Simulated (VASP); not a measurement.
**BeCl$_{2}$ (space group Ibam): computed properties**

These are LDA (Ceperley-Alder, Perdew-Zunger), VASP's LDA PAW potentials (set 64) (plane waves; VASP 6.6.1) values and carry that method's errors.

| Quantity | Value |
|---|---|
| space group | Ibam (72) |
| cell | a = 5.0510 Å, b = 9.4197 Å, c = 5.1305 Å, α = 90.00°, β = 90.00°, γ = 90.00° |
| volume per atom | 20.34 Å³/atom |
| band gap (over mesh and band path) | 6.02 eV |
| smallest direct gap (over mesh and band path) | 6.21 eV |
| band-edge character | indirect, Σ0-Γ at 0.14 to Γ |
| density | 2.17 g/cm³ |
| mean ε∞ (DFPT) | 2.87 |
| mean ε∞ (independent particles) | 3.32 |
| mean static ε | 3.84 |
| optical Γ-point spectrum | 74, 145, 165, 165, 167, 171, 278, 279, 336, 448, 448, 511, 597, 605, 700 cm⁻¹ |

```yaml
crystal:
  lattice:
    - [-2.52548, 4.70985, 2.56527]
    - [2.52548, -4.70985, 2.56527]
    - [2.52548, 4.70985, -2.56527]
  atoms:
    - { symbol: Be, position: [0.25000, 0.25000, 0.00000] }
    - { symbol: Be, position: [0.75000, 0.75000, 0.00000] }
    - { symbol: Cl, position: [0.61573, 0.28446, 0.90019] }
    - { symbol: Cl, position: [0.38427, 0.71554, 0.09981] }
    - { symbol: Cl, position: [0.88427, 0.78446, 0.66874] }
    - { symbol: Cl, position: [0.11573, 0.21554, 0.33126] }
```

The structure comes from a computed database's BeCl2 entry (Ibam). It was relaxed first, which changed the volume by -13 %. Symmetry was kept, so distortions that lower it aren't found.
